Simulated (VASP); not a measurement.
Calculation: PBE GGA, VASP's PBE PAW potentials (set 64) (plane waves; VASP).

VASP ran on this input.

POSCAR:
```
PbO
1
    4.0115940383     0.0000000000     0.0000000000
    0.0000000000     4.0115940383     0.0000000000
    0.0000000000    -0.0000000000     4.6053129133
Pb O
2 2
Direct
  0.5000000000   0.0000000000   0.7437156729
  0.0000000000   0.5000000000   0.2562843271
  0.5000000000   0.5000000000   0.0000000000
  0.0000000000   0.0000000000   0.0000000000
```

File KPOINTS:
```
Automatic mesh
0
Gamma
  6 6 4
0 0 0
```

**INCAR**
```
SYSTEM = PbO
PREC = Accurate; ENCUT = 600; LREAL = .False.
LASPH = .True.
EDIFF = 1E-7; NELM = 100; ALGO = Normal
LMAXMIX = 4
ISMEAR = 0; SIGMA = 0.05
GGA = PE
IBRION = 2; NSW = 40; ISIF = 3
EDIFFG = -0.01; PSTRESS = 50
LWAVE = .False.; LCHARG = .False.
```

POTCAR, in this order: Pb_d O (PBE.64 set). Program: vasp_std.

The resulting files:

**OSZICAR**
```
       N       E                     dE             d eps       ncg     rms          rms(c)
DAV:   1     0.481618104351E+03    0.48162E+03   -0.22111E+04  1440   0.225E+03
DAV:   2     0.368571466104E+02   -0.44476E+03   -0.43697E+03  1544   0.536E+02
DAV:   3    -0.237859217217E+02   -0.60643E+02   -0.59283E+02  1944   0.204E+02
DAV:   4    -0.257335340392E+02   -0.19476E+01   -0.19463E+01  1608   0.402E+01
DAV:   5    -0.257986415311E+02   -0.65107E-01   -0.65104E-01  2032   0.722E+00    0.122E+01
DAV:   6    -0.215154645975E+02    0.42832E+01   -0.33191E+01  2264   0.457E+01    0.535E+00
DAV:   7    -0.213412121585E+02    0.17425E+00   -0.31653E+00  1856   0.139E+01    0.247E+00
DAV:   8    -0.213466725407E+02   -0.54604E-02   -0.75814E-01  1944   0.636E+00    0.122E+00
DAV:   9    -0.213172162682E+02    0.29456E-01   -0.15842E-01  2264   0.350E+00    0.241E-01
DAV:  10    -0.213189272709E+02   -0.17110E-02   -0.15165E-02  1528   0.765E-01    0.494E-02
DAV:  11    -0.213190334012E+02   -0.10613E-03   -0.12656E-03  2520   0.270E-01    0.661E-02
DAV:  12    -0.213189889552E+02    0.44446E-04   -0.14447E-04  2064   0.138E-01    0.339E-02
DAV:  13    -0.213189802488E+02    0.87064E-05   -0.13403E-04  2240   0.106E-01    0.117E-02
DAV:  14    -0.213189776869E+02    0.25620E-05   -0.21453E-05  2176   0.539E-02    0.122E-03
DAV:  15    -0.213189776066E+02    0.80284E-07   -0.12629E-06  1840   0.136E-02    0.985E-04
DAV:  16    -0.213189778038E+02   -0.19723E-06   -0.98744E-08   992   0.388E-03    0.200E-04
DAV:  17    -0.213189778440E+02   -0.40207E-07   -0.30419E-08   800   0.151E-03
   1 F= -.19006101E+02 E0= -.19006101E+02  d E =-.190061E+02
```

File OUTCAR:
```
------------------------ aborting loop because EDIFF is reached ----------------------------------------
  FORCE on cell =-STRESS in cart. coord.  units (eV):
  Direction    XX          YY          ZZ          XY          YZ          ZX
  --------------------------------------------------------------------------------------
  Total        2.3305794      2.3305794      2.2747075      0.0000000      0.0000000      0.0000000
  in kB       50.3826949     50.3826949     49.1748490      0.0000000      0.0000000      0.0000000
  external PRESSURE =      -0.0199204 kB  Pullay stress =      50.0000000 kB
  volume of cell :       74.11
      direct lattice vectors                 reciprocal lattice vectors
     4.011594038  0.000000000  0.000000000     0.249277467  0.000000000  0.000000000
     0.000000000  4.011594038  0.000000000     0.000000000  0.249277467  0.000000000
     0.000000000  0.000000000  4.605312913     0.000000000  0.000000000  0.217140511
 POSITION                                       TOTAL-FORCE (eV/Angst)
 -----------------------------------------------------------------------------------
      2.00580      0.00000      3.42504        -0.000000      0.000000     -0.005078
      0.00000      2.00580      1.18027         0.000000      0.000000      0.005078
      2.00580      2.00580      0.00000        -0.000000      0.000000      0.000000
      0.00000      0.00000      0.00000         0.000000     -0.000000      0.000000
 -----------------------------------------------------------------------------------
    total drift:                                0.000000     -0.000000     -0.000000
  FREE ENERGIE OF THE ION-ELECTRON SYSTEM (eV)
  ---------------------------------------------------
  free  energy   TOTEN  =       -21.3189778440 eV

  energy  without entropy=      -21.3189778440  energy(sigma->0) =      -21.31897784
  enthalpy is  TOTEN    =       -19.0061009335 eV   P V=        2.3128769105

 reached required accuracy - stopping structural energy minimisation
```
(Selected blocks of OUTCAR.)

File OUTCAR:
```
 val. band max:        5.6637865955   @ k =   0.1667   0.0000   0.0000

 cond. band min:       6.6411430705   @ k =   0.5000   0.5000   0.0000


 Fermi energy:         5.9173662219

 k-point     1 :       0.0000    0.0000    0.0000
  band No.  band energies     occupation
      1     -12.5336      2.00000
      2     -12.0481      2.00000
      3     -10.2797      2.00000
      4     -10.2797      2.00000
      5     -10.2298      2.00000
      6     -10.1450      2.00000
      7     -10.1300      2.00000
      8     -10.0204      2.00000
      9     -10.0127      2.00000
     10     -10.0127      2.00000
     11      -9.9768      2.00000
     12      -8.6808      2.00000
     13      -1.2744      2.00000
     14      -0.9838      2.00000
     15       1.4610      2.00000
     16       1.4610      2.00000
     17       4.1125      2.00000
     18       4.1125      2.00000
     19       4.1176      2.00000
     20       5.6221      2.00000
     21       8.6059      0.00000
     22      11.0752      0.00000
     23      11.0752      0.00000
     24      12.1787      0.00000

 k-point     2 :       0.1667    0.0000    0.0000
  band No.  band energies     occupation
      1     -12.4729      2.00000
      2     -12.0595      2.00000
      3     -10.2662      2.00000
      4     -10.2613      2.00000
      5     -10.2059      2.00000
      6     -10.1340      2.00000
      7     -10.1276      2.00000
      8     -10.0424      2.00000
      9     -10.0296      2.00000
     10      -9.9951      2.00000
     11      -9.9404      2.00000
     12      -8.7573      2.00000
     13      -1.2418      2.00000
     14      -1.2157      2.00000
     15       1.6342      2.00000
     16       1.6643      2.00000
     17       3.6127      2.00000
     18       3.9286      2.00000
     19       4.0733      2.00000
     20       5.6638      2.00000
     21       9.2440      0.00000
     22       9.7915      0.00000
     23      11.2217      0.00000
     24      12.3502      0.00000
...
```

Without a dispersion term in the relaxation, distances and binding between the weakly bound layers, chains or molecules are unreliable, and so is what depends on them. Unless said otherwise, spin-orbit coupling is left out, though it shifts the bands of the heavy elements here.

The compound is PbO in the litharge structure. It was relaxed first under an external pressure of 5 GPa.
